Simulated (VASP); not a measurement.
# Be3SnO (Pm-3m) in VASP: single point with PBEsol

Aim: the single point of Be3SnO with PBEsol.

Program: VASP 6.6.1. These are calculated values, not measurements. Logs are shortened: lines on timing, memory, paths and dates and some standing lists are left out, and cuts for length are marked.

## 1. The cell of the first run

It takes space group Pm-3m (No. 221, cubic). Conventional cell: a = 3.779 Å, b = 3.779 Å, c = 3.779 Å, α = 90.00°, β = 90.00°, γ = 90.00°. Sn (site symmetry m-3m) has 12 Be at 2.67 Å and 8 O at 3.27 Å within 3.5 Å. Within 2.5 Å of O (site symmetry m-3m) lie 6 Be at 1.89 Å. Be (site symmetry 4/mmm) has 2 O at 1.89 Å within 2.5 Å.

## 2. Single point, PBEsol

The input, INCAR:

```
SYSTEM = Be3SnO
PREC = Accurate
ENCUT = 600
EDIFF = 1E-6
ISMEAR = 0
SIGMA = 0.05
LREAL = .FALSE.
LASPH = .TRUE.
NELM = 120
ALGO = Normal
ISIF = 2
LWAVE = .FALSE.
LCHARG = .TRUE.
GGA = PS
LELF = .TRUE.
LVHAR = .TRUE.
NBANDS = 21
GGA_COMPAT = .FALSE.
```

The input, KPOINTS:

```
regular mesh
0
G
  4 4 4
  0 0 0
```

The input, POSCAR:

```
Be3SnO
1.0
    3.7793921725      0.0000000000      0.0000000000
    0.0000000000      3.7793921725      0.0000000000
    0.0000000000      0.0000000000      3.7793921725
Sn O Be
1 1 3
Direct
    0.0000000000      0.0000000000      0.0000000000
    0.5000000000      0.5000000000      0.5000000000
    0.5000000000      0.5000000000      0.0000000000
    0.5000000000      0.0000000000      0.5000000000
    0.0000000000      0.5000000000      0.5000000000
```

Potentials or basis: VASP PAW PBE potentials, release 64 (Sn_d, O, Be).

The run is started by

```sh
$ cat potpaw_PBE.64/Sn_d/POTCAR potpaw_PBE.64/O/POTCAR potpaw_PBE.64/Be/POTCAR > POTCAR
$ mpirun -np 1 vasp_std > vasp.out
```

OUTCAR:

```text
SYSTEM = Be3SnO
   PREC = Accurate
   ENCUT = 600
   EDIFF = 1E-6
   ISMEAR = 0
   LREAL = .FALSE.
   LASPH = .TRUE.
   NELM = 120
   ISIF = 2
   GGA = PS

 ion  position               nearest neighbor table
   1  0.000  0.000  0.000-   3 2.67   4 2.67   5 2.67   4 2.67   5 2.67   3 2.67   5 2.67   5 2.67
                             3 2.67   4 2.67   4 2.67   3 2.67
   2  0.500  0.500  0.500-   3 1.89   4 1.89   5 1.89   3 1.89   4 1.89   5 1.89
   3  0.500  0.500  0.000-   2 1.89   2 1.89   1 2.67   1 2.67   1 2.67   1 2.67
   4  0.500  0.000  0.500-   2 1.89   2 1.89   1 2.67   1 2.67   1 2.67   1 2.67
   5  0.000  0.500  0.500-   2 1.89   2 1.89   1 2.67   1 2.67   1 2.67   1 2.67

  LATTYP: Found a simple cubic cell.
 ALAT       =     3.7793921725

  Lattice vectors:

 A1 = (   3.7793921725,   0.0000000000,   0.0000000000)
 A2 = (   0.0000000000,   3.7793921725,   0.0000000000)
 A3 = (   0.0000000000,   0.0000000000,   3.7793921725)

Analysis of symmetry for initial positions (statically):
=====================================================================
 Subroutine PRICEL returns:
 Original cell was already a primitive cell.

 Routine SETGRP: Setting up the symmetry group for a
 simple cubic supercell.

 Subroutine GETGRP returns: Found 48 space group operations
 (whereof 48 operations were pure point group operations)
 out of a pool of 48 trial point group operations.

The static configuration has the point symmetry O_h .

Analysis of symmetry for dynamics (positions and initial velocities):
=====================================================================
 Subroutine PRICEL returns:
 Original cell was already a primitive cell.

 Routine SETGRP: Setting up the symmetry group for a
 simple cubic supercell.

 Subroutine GETGRP returns: Found 48 space group operations
 (whereof 48 operations were pure point group operations)
 out of a pool of 48 trial point group operations.

The dynamic configuration has the point symmetry O_h .

 Subroutine INISYM returns: Found 48 space group operations
 (whereof 48 operations are pure point group operations),
 and found     1 'primitive' translations

----------------------------------------------------------------------------------------

                                     Primitive cell

  volume of cell :      53.9841

  direct lattice vectors                    reciprocal lattice vectors
     3.779392173  0.000000000  0.000000000     0.264592811  0.000000000  0.000000000
     0.000000000  3.779392173  0.000000000     0.000000000  0.264592811  0.000000000
     0.000000000  0.000000000  3.779392173     0.000000000  0.000000000  0.264592811

  length of vectors
     3.779392173  3.779392173  3.779392173     0.264592811  0.264592811  0.264592811

  position of ions in fractional coordinates (direct lattice)
     0.000000000  0.000000000  0.000000000
     0.500000000  0.500000000  0.500000000
     0.500000000  0.500000000  0.000000000
     0.500000000  0.000000000  0.500000000
     0.000000000  0.500000000  0.500000000

  ion indices of the primitive-cell ions
   primitive index   ion index
                 1           1
                 2           2
                 3           3
                 4           4
                 5           5

----------------------------------------------------------------------------------------

 KPOINTS: regular mesh

Automatic generation of k-mesh.
 Grid dimensions read from file:
 generate k-points for:    4    4    4

 Generating k-lattice:

  Cartesian coordinates                     Fractional coordinates (reciprocal lattice)
     0.066148203  0.000000000  0.000000000     0.250000000  0.000000000  0.000000000
     0.000000000  0.066148203  0.000000000     0.000000000  0.250000000  0.000000000
     0.000000000  0.000000000  0.066148203     0.000000000  0.000000000  0.250000000

  Length of vectors
     0.066148203  0.066148203  0.066148203

  Shift w.r.t. Gamma in fractional coordinates (k-lattice)
     0.000000000  0.000000000  0.000000000

 Subroutine IBZKPT returns following result:
 ===========================================

 Found     10 irreducible k-points:

 Following reciprocal coordinates:
            Coordinates               Weight
  0.000000  0.000000  0.000000      1.000000
  0.250000  0.000000  0.000000      6.000000
  0.500000  0.000000  0.000000      3.000000
  0.250000  0.250000  0.000000     12.000000
  0.500000  0.250000  0.000000     12.000000
  0.500000  0.500000  0.000000      3.000000
  0.250000  0.250000  0.250000      8.000000
  0.500000  0.250000  0.250000     12.000000
  0.500000  0.500000  0.250000      6.000000
  0.500000  0.500000  0.500000      1.000000
   k-points           NKPTS =     10   k-points in BZ     NKDIM =     10   number of bands    NBANDS=     21
   number of dos      NEDOS =    301   number of ions     NIONS =      5
   total plane-waves  NPLWV =  27000
   dimension x,y,z NGX =    30 NGY =   30 NGZ =   30
   dimension x,y,z NGXF=    60 NGYF=   60 NGZF=   60
   ions per type =               1   1   3
   NGX,Y,Z   is equivalent  to a cutoff of  13.20, 13.20, 13.20 a.u.
   NGXF,Y,Z  is equivalent  to a cutoff of  26.39, 26.39, 26.39 a.u.
 SYSTEM =  Be3SnO
   PREC   = accura    normal or accurate (medium, high low for compatibility)
   ISTART =      0    job   : 0-new  1-cont  2-samecut
   ICHARG =      2    charge: 1-file 2-atom 10-const
   ISPIN  =      1    spin polarized calculation?
   LNONCOLLINEAR =      F non collinear calculations
   LSORBIT =      F    spin-orbit coupling
   LASPH  =      T    aspherical Exc in radial PAW
   ENCUT  =  600.0 eV  44.10 Ry    6.64 a.u.   7.55  7.55  7.55*2*pi/ulx,y,z
   NELM   =    120;   NELMIN=  2; NELMDL= -5     # of ELM steps
   EDIFF  = 0.1E-05   stopping-criterion for ELM
   LREAL  =      F    real-space projection
   EDIFFG = 0.1E-04   stopping-criterion for IOM
   NSW    =      0    number of steps for IOM
   IBRION =     -1    ionic relax: 0-MD 1-quasi-New 2-CG
   NFREE  =      0    steps in history (QN), initial steepest desc. (CG)
   ISIF   =      2    stress and relaxation
   ISYM   =      2    0-nonsym 1-usesym 2-fastsym
   POTIM  = 0.5000    time-step for ionic-motion
   TEBEG  =    0.0;   TEEND  =   0.0 temperature during run
   PSTRESS=    0.0 pullay stress
   NELECT =      26.0000    total number of electrons
   NUPDOWN=      -1.0000    fix difference up-down
   EMIN   =  10.00;   EMAX   =-10.00  energy-range for DOS
   EFERMI =   0.00;   METHOD = LEGACY
   ISMEAR =     0;   SIGMA  =   0.05  broadening in eV -4-tet -1-fermi 0-gaus
   EFERMI_NEDOS =   21; number of points for ismear=-14 and -15
   IALGO  =     38    algorithm
   IMIX   =      4    mixing-type and parameters
     AMIX     =   0.40;   BMIX     =  1.00
     AMIX_MAG =   1.60;   BMIX_MAG =  1.00
  volume/ion in A,a.u.               =      10.80        72.86
  Fermi-wavevector in a.u.,A,eV,Ry     =   1.283248  2.424987 22.405066  1.646726
  Thomas-Fermi vector in A             =   2.415512
   LORBIT       =      0    0 simple, 1 ext, 2 COOP (PROOUT), +10 PAW based schemes
   GGA     = PS    functional components
   LHFCALC =     F    Hartree Fock is set to
   AEXX    =    0.0000 exact exchange contribution
   IVDW    =     0    specifies the selected vdW correction
   LEPSILON=     F    determine dielectric tensor
   LRPA    =     F    only Hartree local field effects (RPA)
 non-spin polarized calculation
 Gauss-broadening in eV      SIGMA  =   0.05
  energy-cutoff  :      600.00
  volume of cell :       53.98
 maximum number of plane-waves:      1856
   NGX = 15   NGY = 15   NGZ = 15

 number of electron      26.0000015 magnetization

 Free energy of the ion-electron system (eV)
  ---------------------------------------------------
  ext. energy  EPLUGINS =         0.00000000
  ---------------------------------------------------
  free energy    TOTEN  =       -22.43453982 eV

  energy without entropy =      -22.43453982  energy(sigma->0) =      -22.43453982

 E-fermi :   9.0095     XC(G=0): -11.1485

 val. band max:        8.7104330502   @ k =   0.5000   0.2500   0.0000
 cond. band min:       9.3232800092   @ k =   0.5000   0.2500   0.2500
 fundamental gap:      0.6128469590
 Fermi energy:         9.0095443090

 k-point     1 :       0.0000    0.0000    0.0000
  band No.  band energies     occupation
      1     -12.3327      2.00000
      2     -12.0767      2.00000
      3     -12.0767      2.00000
      4     -12.0278      2.00000
      5     -12.0278      2.00000
      6     -12.0278      2.00000
[... 13 lines left out ...]
     20      18.3916      0.00000
     21      18.3916      0.00000

 k-point     2 :       0.2500    0.0000    0.0000
  band No.  band energies     occupation
      1     -12.3075      2.00000
      2     -12.0764      2.00000
      3     -12.0450      2.00000
      4     -12.0422      2.00000
      5     -12.0422      2.00000
      6     -12.0268      2.00000
[... 13 lines left out ...]
     20      17.9205      0.00000
     21      17.9207      0.00000

 k-point     3 :       0.5000    0.0000    0.0000
  band No.  band energies     occupation
      1     -12.2820      2.00000
      2     -12.0761      2.00000
      3     -12.0566      2.00000
      4     -12.0566      2.00000
      5     -12.0257      2.00000
      6     -12.0132      2.00000
[... 13 lines left out ...]
     20      17.1937      0.00000
     21      17.1937      0.00000
[... 121 lines left out ...]
 k-point     9 :       0.5000    0.5000    0.2500
  band No.  band energies     occupation
      1     -12.3812      2.00000
      2     -12.0660      2.00000
      3     -12.0660      2.00000
      4     -12.0086      2.00000
      5     -11.9741      2.00000
      6     -11.9561      2.00000
[... 13 lines left out ...]
     20      16.9789      0.00000
     21      17.5514      0.00000

 k-point    10 :       0.5000    0.5000    0.5000
  band No.  band energies     occupation
      1     -12.2654      2.00000
      2     -12.0798      2.00000
      3     -12.0798      2.00000
      4     -12.0798      2.00000
      5     -11.9729      2.00000
      6     -11.9729      2.00000
[... 13 lines left out ...]
     20      17.8803      0.00000
     21      17.8803      0.00000

------------------------ aborting loop because EDIFF is reached ----------------------------------------

  FORCE on cell =-STRESS in cart. coord.  units (eV):
  Direction    XX          YY          ZZ          XY          YZ          ZX
  --------------------------------------------------------------------------------------
  -------------------------------------------------------------------------------------
  Total       -0.0233373     -0.0233373     -0.0233373     -0.0000000     -0.0000000     -0.0000000
  in kB       -0.6926198     -0.6926198     -0.6926198     -0.0000000     -0.0000000     -0.0000000
  external PRESSURE =      -0.6926198 kB  Pullay stress =       0.0000000 kB

 VOLUME and BASIS-vectors are now :
 -----------------------------------------------------------------------------
  energy-cutoff  :      600.00
  volume of cell :       53.98
      direct lattice vectors                 reciprocal lattice vectors
     3.779392173  0.000000000  0.000000000     0.264592811  0.000000000  0.000000000
     0.000000000  3.779392173  0.000000000     0.000000000  0.264592811  0.000000000
     0.000000000  0.000000000  3.779392173     0.000000000  0.000000000  0.264592811

 POSITION                                       TOTAL-FORCE (eV/Angst)
 -----------------------------------------------------------------------------------
      0.00000      0.00000      0.00000         0.000000      0.000000      0.000000
      1.88970      1.88970      1.88970         0.000000      0.000000      0.000000
      1.88970      1.88970      0.00000         0.000000      0.000000      0.000000
      1.88970      0.00000      1.88970         0.000000      0.000000      0.000000
      0.00000      1.88970      1.88970         0.000000      0.000000      0.000000
 -----------------------------------------------------------------------------------
    total drift:                                0.000000      0.000000      0.000000

  FREE ENERGIE OF THE ION-ELECTRON SYSTEM (eV)
  ---------------------------------------------------
  free  energy   TOTEN  =       -22.4345398184 eV

  energy  without entropy=      -22.4345398184  energy(sigma->0) =      -22.43453982
```

It used 20 s of CPU time on 1 thread of Intel(R) Xeon(R) Processor (Emerald Rapids), on a shared host.

Results:

```
Free energy            : -22.4345 eV
Pressure               : -0.1 GPa
Band gap on the k mesh : 0.61 eV (least direct gap 1.01 eV)
```

Levels at points of the mesh, in eV from the valence-band top:
```
           k point  band 10  band 11  band 12  band 13  band 14  band 15  band 16  band 17
(0.00, 0.00, 0.00)    -7.97    -0.26    -0.26    -0.26     0.75     0.75     4.69     4.69
(0.50, 0.00, 0.00)    -5.70    -5.05    -0.77    -0.77     1.42     2.96     3.45     3.45
(0.50, 0.50, 0.00)    -7.29    -2.52    -2.52    -0.47     1.99     1.99     2.47     3.41
(0.50, 0.50, 0.50)    -5.80    -5.24    -5.24    -5.24     2.79     2.79     2.79     3.94
```

Caveat: the PAW data sets were made with another functional, which shifts forces and pressure a little; spin-orbit coupling is left out, which moves the levels of the heavy elements. A k mesh can miss the band edges.
